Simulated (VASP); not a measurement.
Consider the following.

```xyz
2
Lattice="1.7700 -3.0657 0.0000 1.7700 3.0657 0.0000 0.0000 0.0000 5.5500" Properties=species:S:1:pos:R:3 pbc="T T T"
Tm     1.8900     1.0719     1.3875
Tm     1.7700    -1.0219     4.1625
```

The numbers are results of PBE GGA, VASP's PBE PAW potentials (set 64) (plane waves; VASP 6.6.1), not measurements. Run with 400 eV cut-off, 9×9×5 Γ-centred mesh, first-order Methfessel-Paxton smearing of 0.10 eV, potentials Tm_3.

The 4f electrons are frozen in the core of the lanthanide potential, so 4f levels, which can set the real gap, and their magnetism are missing.

Question: The ions are relaxed. Give the cell that the relaxation ends in.

Answer: 
```xyz
2
Lattice="1.7700 -3.0657 0.0000 1.7700 3.0657 0.0000 0.0000 0.0000 5.5500" Properties=species:S:1:pos:R:3 pbc="T T T"
Tm     1.8300     1.0443     1.3875
Tm     1.8300    -0.9943     4.1625
```
Space group P6_3/mmc (194), at a tolerance of 0.03 Å.

Question: How much energy does the relaxation gain?

Answer: The energy (σ→0) changes by -6.8 meV/atom, in 5 ionic steps.

The compound is Tm in the hcp structure. In the starting cell atoms are displaced from their ideal sites. This run relaxes the ions in a fixed cell. Symmetry was kept, so distortions that lower it aren't found.
